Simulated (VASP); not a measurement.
Consider the following.

```
CoGa
1.0
    2.88211     0.00000     0.00000
    0.00000     4.07592     0.00000
    0.00000     0.00000    25.20080
Ga Co
5 5
Cartesian
  1.44106   0.00000   8.52447
  1.44106   2.03796  10.56244
  1.44106   0.00000  12.60040
  1.44106   2.03796  14.63837
  1.44106   0.00000  16.67633
  0.00000   2.03796   8.52447
  0.00000   0.00000  10.56244
  0.00000   2.03796  12.60040
  0.00000   0.00000  14.63837
  0.00000   2.03796  16.67633
```

Calculation: PBE GGA, VASP's PBE PAW potentials (set 64) (plane waves; VASP). Run with PREC = Normal, EDIFF = 1E-5, 400 eV cut-off, 10×7×1 Γ-centred mesh, first-order Methfessel-Paxton smearing of 0.10 eV, potentials Ga_d Co.

### Question
The ions are relaxed. Give the cell that the relaxation ends in.

### Answer

```
CoGa
1.0
    2.88211     0.00000     0.00000
    0.00000     4.07592     0.00000
    0.00000     0.00000    25.20080
Ga Co
5 5
Cartesian
  1.44106   0.00000   8.32717
  1.44106   2.03796  10.56191
  1.44106   0.00000  12.60040
  1.44106   2.03796  14.63889
  1.44106   4.07592  16.87363
  2.88211   2.03796   8.63705
  0.00000   0.00000  10.59020
  0.00000   2.03796  12.60040
  0.00000   0.00000  14.61060
  0.00000   2.03796  16.56375
```

### Question
How much energy does the relaxation gain?

### Answer
The energy (σ→0) changes by -30.5 meV/atom, in 12 ionic steps.

The cell is a thin slab with vacuum, built from CoGa (CsCl type): (110) face. The run is not spin-polarised, so no magnetic state was tried.
